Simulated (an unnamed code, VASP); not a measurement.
## SiC: VASP beside the unnamed code

Aim: how closely do two programs agree when they are given the same cell, functional and k mesh? The cell is generated by rule, not measured, and may not be a known phase. The cell is taken from a series of runs on this material, whose earlier steps may have relaxed, scaled, displaced or heated it; both programs get it as it stands.

Main program and level: unnamed code; plane waves, with VASP 6.6.1 beside it; PBEsol.

The structure was built from a prototype and need not be the compound's stable phase.

**1. Set-up**

Symmetry: P6_3/mmc, No. 194, hexagonal system. The conventional cell has a = 3.168 Å, b = 3.168 Å, c = 4.686 Å, α = 90.00°, β = 90.00°, γ = 120.00°. Nearest to Si lie 3 C at 1.83 Å. Nearest to C lie 3 Si at 1.83 Å. Farther neighbours are not listed.

**2. The unnamed code: zone-centre phonons, PBEsol**

The unnamed code runs on its default PAW (the set named soft_2) files.

Second derivatives magnify differences that forces hide, and they need a tight electronic threshold.

input.yaml reads:

```yaml
crystal:
  lattice:
    - [3.1677838643, 0.0, 0.0]
    - [-1.5838919322, 2.7433813001, 0.0]
    - [0.0, 0.0, 4.6859849543]
  atoms:
    - { symbol: Si, position: [0.3333333333, 0.6666666667, 0.25] }
    - { symbol: Si, position: [0.6666666667, 0.3333333333, 0.75] }
    - { symbol: C, position: [0.6666666667, 0.3333333333, 0.25] }
    - { symbol: C, position: [0.3333333333, 0.6666666667, 0.75] }
kpoints:
  mp_grid: { grid: [15, 15, 8] }
hamiltonian:
  xc: pbesol
scf:
  occupations: { method: methfessel_paxton, width: 0.15 }
output:
  eigenvalues: true
phonons:
  method: dfpt
  qmesh: [3, 3, 2]
  temperatures: { t_max: 1000, t_step: 50 }
  qpath:
    path:
      - [[0.0, 0.0, 0.0], [0.5, 0.0, 0.0], [0.33333333, 0.33333333, 0.0], [0.0, 0.0, 0.0], [0.0, 0.0, 0.5], [0.5, 0.0, 0.5], [0.33333333, 0.33333333, 0.5], [0.0, 0.0, 0.5]]
      - [[0.5, 0.0, 0.5], [0.5, 0.0, 0.0]]
      - [[0.33333333, 0.33333333, 0.5], [0.33333333, 0.33333333, 0.0]]
    npoints: 10
```

On the command line:

```sh
$ dft run input.yaml --threads 4 --pin off --max-ram 7168MiB --backend cpu --events-out ev --progress --plain --runs-dir out
```

Numbers of over 12 decimals in the logs are rounded to 6 here.

Output:

```text
Warning: phonons: the dynamical matrix that this run interpolates holds no multipole term above the dipole-dipole one, and a site of this crystal is no centre of inversion, so its interpolated transverse optical and acoustic branches and sound speeds can stay off near Gamma, and the density of states and the thermodynamics with them. What a run solves at a wave vector of phonons.qpoints, Gamma apart, where the deck admits one, is free of this, and under fd what a larger phonons.supercell samples
Engine: dft, x86_64-unknown-linux-gnu
Pseudopotentials: kind: paw
Pseudopotential: Si, paw, valence charge 4, recommended cutoff 420 eV (normal), Si.paw
Pseudopotential: C, paw, valence charge 4, recommended cutoff 420 eV (normal), C.paw
Functional definition: PBEsol
  exchange = pbesol_x
  correlation = pbesol_c
Crystal: 4 atoms, lattice volume = 40.723 Å³
Basis set: ecut = 420 eV, 795 PW (Γ), exchange–correlation on 48×48×64 points (8 copies of the dense FFT grid, shifted against one another)
Bands: 12, of which v1, the nominal top of the filled ones, is band 8 counted from 1 (7 counted from 0)
Symmetry: 24 space group operations
k-points: 135 of 1800
Non-local potential: Si, projectors of the file, l = 0: 2, l = 1: 2, l = 2: 2
Non-local potential: C, projectors of the file, l = 0: 2, l = 1: 2, l = 2: 1
PAW form: soft (Blöchl's): semilocal exchange-correlation on the pseudo side does not see the compensation charge
PAW frozen core: Si, regenerated for the run's functional, and the local potential with it (the file was generated under x = pbe(κ = 0.804, μ = 0.219515), c = pbe(β = 0.066725))
PAW frozen core: C, regenerated for the run's functional, and the local potential with it (the file was generated under x = pbe(κ = 0.804, μ = 0.219515), c = pbe(β = 0.066725))
PAW one-centre angular grid: Si, 110 points (default); XC on 64 Gauss nodes
PAW one-centre angular grid: C, 110 points (default); XC on 64 Gauss nodes
Initial density: superposition of atomic densities (neutral atoms: chi_scale 0, normalization atom), corrected by the library's trained network
Initial wavefunctions: pseudopotential atomic-orbital guess
Functional: x = pbesol(κ = 0.804, μ = 0.123457), c = pbesol(β = 0.046)
SCF iter   1: F=—  HF=-1735.636613 eV  |F-HF|=—  |Δ(HF+E_count)|=         —  Δρ=3.92e-3  dr2=6.78e-3  ethr=1.77e-3  ⟨swp⟩=5.1  Hψ=10459  notcnv=0
preconditioner: auto → none  [metal: Δε(μ)=0.052 eV  Ē_g=11.513 eV  σ=0.150 eV  W_gap=0.29  n_scr=8 (ndim 8)  ℏωp=23.3 eV  f_vac=0.000  D(μ)=0.20/eV (n_scr^D=0)  sad-step TF]
SCF iter   2: F=—  HF=-1735.635733 eV  |F-HF|=—  |Δ(HF+E_count)|=   8.81e-4  S|Δr|=    0.00e0  Δρ=1.75e-3  dr2=1.34e-3  ethr=4.24e-5  ⟨swp⟩=1.3  Hψ=2957  notcnv=0
SCF iter   3: F=—  HF=-1735.635534 eV  |F-HF|=—  |Δ(HF+E_count)|=   1.99e-4  S|Δr|=    0.00e0  Δρ=4.35e-4  dr2=8.56e-5  ethr=8.35e-6  ⟨swp⟩=2.0  Hψ=2682  notcnv=0
SCF iter   4: F=—  HF=-1735.635522 eV  |F-HF|=—  |Δ(HF+E_count)|=   1.15e-5  S|Δr|=    0.00e0  Δρ=7.02e-5  dr2=9.22e-7  ethr=5.35e-7  ⟨swp⟩=2.3  Hψ=2521  notcnv=0
SCF iter   5: F=—  HF=-1735.635523 eV  |F-HF|=—  |Δ(HF+E_count)|=   8.60e-7  S|Δr|=    0.00e0  Δρ=8.40e-6  dr2=1.97e-8  ethr=5.76e-9  ⟨swp⟩=2.5  Hψ=2562  notcnv=0
SCF iter   6: F=—  HF=-1735.635523 eV  |F-HF|=—  |Δ(HF+E_count)|=   3.77e-9  S|Δr|=    0.00e0  Δρ=2.97e-6  dr2=2.45e-9  ethr=1.23e-10  ⟨swp⟩=2.0  Hψ=2474  notcnv=0
SCF iter   7: F=—  HF=-1735.635523 eV  |F-HF|=—  |Δ(HF+E_count)|=  3.71e-10  S|Δr|=    0.00e0  Δρ=1.64e-7  dr2=1.23e-11  ethr=1.53e-11  ⟨swp⟩=2.8  Hψ=2958  notcnv=0
SCF iter   8: F=-1735.635523 eV  HF=-1735.635523 eV  |F-HF|=6.82e-13  |Δ(HF+E_count)|=  1.82e-12  S|Δr|=    0.00e0  Δρ=2.20e-8  dr2=1.78e-13  ethr=1.00e-12  ⟨swp⟩=5.2  Hψ=6374  notcnv=0
SCF 1 converged in 8 iterations: F = -1735.635523 eV  dr2 = 1.78e-13
  greatest PAW one-centre occupation: 0.649 electrons in one spin orbital (limit 2), on the C atom at site 3 (counted from 0), in its partial waves of l = 0
Initial density: read from a saved state, or passed on in memory by an earlier SCF of this step, an earlier step, the calling program or the single point that the run made first
iter 1 solved again at ethr=4.42e-8 eV; its pass at ethr=3.10e-3 eV (dr2=7.08e-6 eV) is discarded
SCF iter   1: F=—  HF=-1735.635523 eV  |F-HF|=—  |Δ(HF+E_count)|=         —  Δρ=2.94e-7  dr2=1.59e-11  ethr=4.42e-8  ⟨swp⟩=3.1  Hψ=15473  notcnv=0
eigensolver tolerance schedule: the retry pair's looser diagonalisation over-reported the residual by 445744.86 of it (diagonalisation noise at an unbounded share of the residual, at the tolerance the schedule requests for it); recorded, not acted on — ethr = c·dr2/N_el stays at c = 1.0e-1
preconditioner: auto → none  [insulator: Δε(μ)=0.121 eV  Ē_g=11.530 eV  σ=0.150 eV  W_gap=0.55  n_scr=8 (ndim 8)  ℏωp=23.3 eV  f_vac=0.000  D(μ)=0.20/eV (n_scr^D=0)  ε∞_Penn≈5.1]
SCF iter   2: F=—  HF=-1735.635523 eV  |F-HF|=—  |Δ(HF+E_count)|=   1.10e-7  S|Δr|=    0.00e0  Δρ=1.44e-7  dr2=4.82e-12  ethr=1.00e-12  ⟨swp⟩=2.4  Hψ=8088  notcnv=0
SCF iter   3: F=-1735.635523 eV  HF=-1735.635523 eV  |F-HF|=4.55e-13  |Δ(HF+E_count)|=  2.27e-12  S|Δr|=    0.00e0  Δρ=9.41e-8  dr2=1.62e-12  ethr=1.00e-12  ⟨swp⟩=1.0  Hψ=3780  notcnv=0
SCF 2 converged in 3 iterations: F = -1735.635523 eV  dr2 = 1.62e-12
phonons: the bands overlap, so this run is a metal and interpolates without the dipole-dipole term. If the crystal is really an insulator or semiconductor, its LO-TO splitting is missing
NSCF: frozen V_eff on 135 k-points
WARN: eigensolver did not converge in 13 slots of this pass, the one above among them; of largest residual over every band (k=31): 1 band(s) unlocked (lowest unlocked band 11, counted from 0; max residual 4.65e-4 eV among the unlocked bands, 4.65e-4 eV over every band); of lowest unlocked band (k=12): band 11
NSCF: frozen V_eff on 320 k-points
DFPT response loops at q = (0, 0, 0) (fractional): preconditioner auto → Kerker (q_TF=auto, 2.335 Å⁻¹) (partly filled bands, converged f_vac=0.000); β = 1.00, the filter's whole step (`scf.mixing.beta` (0.50) is not read by the response loops under this deck's `scf.mixing.preconditioner`; to damp them name `kerker` or `kerker_dos`, under which they read `scf.mixing.beta`, and type it under 1.00, their step now; both keys bind the ground state too); Broyden in place of MSR1
NSCF: frozen V_eff on 640 k-points
DFPT response loops at q = (0, 0, -0.5) (fractional): mixed as the last ones told, above
NSCF: frozen V_eff on 1200 k-points
DFPT response loops at q = (0, 0.333333, 0) (fractional): mixed as the last ones told, above
NSCF: frozen V_eff on 1200 k-points
DFPT response loops at q = (0, 0.333333, -0.5) (fractional): mixed as the last ones told, above
NSCF: frozen V_eff on 1200 k-points
DFPT response loops at q = (0.333333, 0.333333, 0) (fractional): mixed as the last ones told, above
NSCF: frozen V_eff on 1200 k-points
DFPT response loops at q = (0.333333, 0.333333, -0.5) (fractional): mixed as the last ones told, above
SCF converged after 8 iterations
Stability not checked: this state was not tested for a lower state beside it, because cold or Methfessel-Paxton smearing, or corrected tetrahedra, fill the levels in a way that the test cannot read (fill_not_monotonic; see scf.lower_state_search)
Free energy (F): -1735.635523 eV
Harris-Foulkes:  -1735.635523 eV  (|F-HF|=6.82e-13)
Internal energy: -1735.635834 eV  (E = F + TS)
E sigma→0 (E₀):  -1735.635601 eV
Entropy (-TS):   0.000311 eV (0.078 meV/atom)
Fermi energy:    11.720213 eV
--- Per-component energies (eV) ---
  E_band       = 60.879738
  E_kinetic    = 271.678163
  E_local      = -202.956284  (includes V_loc(G=0)·N_el)
  E_nonlocal   = 103.000944
  E_hartree    = 62.999218
  E_xc         = -209.361142
  E_vxc        = -218.489424  (∫ρ·V_xc dr)
  E_paw        = -1188.362712  (= ΣΔE_a)
  E_vpaw       = -18.352131  (= ΣTr[D̂ρ^β])
  E_aug_tail   = 0.000028  (compensation charges beyond the density's cutoff)
  E_ewald      = -572.739373
  E_core_change = 0.105322  (= ΣΔE_core)
  E_smearing   = 0.000311  (= −TS)
  E_closure    = 0.000000  (closes the sum)
  Σ components = -1735.635523   (vs F -1735.635523, Δ=0.00e0)
--- Band table (eV; the first three rows and the last of 135) ---
  k-point 0: bands = [... 4 lower, 7.3276, 9.0085, 9.0085, 12.3537, 12.8073, 15.5120, 15.5120, 16.1630]
  k-point 1: bands = [... 4 lower, 7.3822, 8.9340, 8.9340, 11.7915, 12.9036, 15.5221, 15.5221, 16.5249]
  k-point 2: bands = [... 4 lower, 7.5412, 8.7271, 8.7271, 10.4918, 13.1942, 15.5963, 15.5963, 16.3771]
  k-point 134: bands = [... 4 lower, 3.7590, 3.7590, 9.9633, 9.9633, 14.0143, 14.0143, 17.0232, 17.0232]
--- Phonons (Γ-DFPT): 4 representative perturbations + reference (Σ response iterations 12) ---
  ASR residual: 2.513e-5 → 0.000e0 eV/Å²; symmetrization residual: 3.006e-7 eV/Å²
  ASR residual per site (eV/Å²): 2.51e-5 2.51e-5 1.65e-5 1.65e-5
  Γ frequencies (cm⁻¹): -592.93 -88.01 0.00 0.00 0.00 212.39 212.39 586.02 916.03 916.03 925.13 925.13
--- Phonons (arbitrary-q DFPT): 6 irreducible q on the 3×3×2 mesh ---
  q = [0.0000, 0.0000, 0.0000] (star 1, of the zone-centre solve; hermiticity 2.21e-8, symmetrization 9.88e-12): -592.93 -88.01 -0.00 0.00 0.00 212.39 212.39 586.02 916.03 916.03 925.13 925.13
  q = [0.0000, 0.0000, -0.5000] (star 1, 4 solved perturbations in 910 linear systems a pass and spin channel, the states on 320 of 1800 k-point pairs; hermiticity 2.80e-8, symmetrization 6.67e-9): 148.54 148.54 177.48 177.48 177.48 177.48 543.20 543.20 920.35 920.35 920.35 920.35
  q = [0.0000, 0.3333, 0.0000] (star 6, 6 solved perturbations on 600 of 1800 k-point pairs; hermiticity 1.93e-8, symmetrization 2.28e-11): -477.24 -259.01 211.05 275.55 317.27 468.67 523.01 525.77 883.55 897.58 917.21 971.38
  q = [0.0000, 0.3333, -0.5000] (star 6, 6 solved perturbations on 600 of 1800 k-point pairs; hermiticity 1.33e-8, symmetrization 2.76e-9): 81.56 81.56 290.71 290.71 313.91 313.91 548.70 548.70 902.86 902.86 925.87 925.87
  q = [0.3333, 0.3333, 0.0000] (star 2, 4 solved perturbations in 1660 linear systems a pass and spin channel, the states on 600 of 1800 k-point pairs; hermiticity 7.39e-8, symmetrization 2.18e-8): -365.69 -365.69 383.73 428.68 428.68 464.25 550.02 550.02 839.61 839.61 904.64 968.47
  q = [0.3333, 0.3333, -0.5000] (star 2, 4 solved perturbations in 1660 linear systems a pass and spin channel, the states on 600 of 1800 k-point pairs; hermiticity 6.85e-8, symmetrization 1.38e-8): 128.85 128.85 139.29 139.29 439.66 439.66 604.06 604.06 830.97 830.97 944.97 944.97
  sum rule: each row above includes the acoustic sum rule's correction from the zone centre's row sums; it moved no ω² by more than (0.61 cm⁻¹)²
  mesh force constants: q→R imaginary residual 1.52e-16; ASR residual 2.513e-5 → 0.000e0 eV/Å²; symmetrization residual 2.842e-14 eV/Å²
  interpolated dispersion: 93 rows × 12 modes
  density of states and harmonic sums: on the 24×24×14 q-mesh, interpolated from the force constants of a 3×3×2 supercell (no non-analytic term)
  largest difference from the sums on the solved wave vectors: F 8.23e-2 eV, S 1.22e-4 and C_V 3.96e-5 eV/K
  zero-point energy: 0.370360 eV/cell   skipped modes (ω ≤ 0): 749, of them read as no rigid motion or as one in doubt: 746 (1.627e0 modes/cell left out, lowest -592.93 cm⁻¹)   left out of the sums: 1.36e-1 of the cell's modes: C_V's classical limit lies that fraction below 3 k_B per atom; for a crystal, a wire or a layer, F and S can be off by more, and a phonons.interpolated_qmesh denser along its periods is the remedy for the sampling
```

The job ended after 40 s (4 threads of AMD EPYC 9R45 (Zen 5), shared host; peak memory 1 GiB).

[end of part 1 of 2]

[Lines on the potential files, build, host, timing and source positions are cut from VASP's logs without a mark.]

[Logs are printed without paths, hosts, clocks, repeated set-up lines and the standing remarks that a program may print on its own settings, such as how far it seeks lower states.]

[Hosts, paths, dates, database ids (printed as entryN), source tags and the programs' standing remarks are cut or masked in the printed files.]

[VASP runs that did not converge can be left out without a line of their own.]
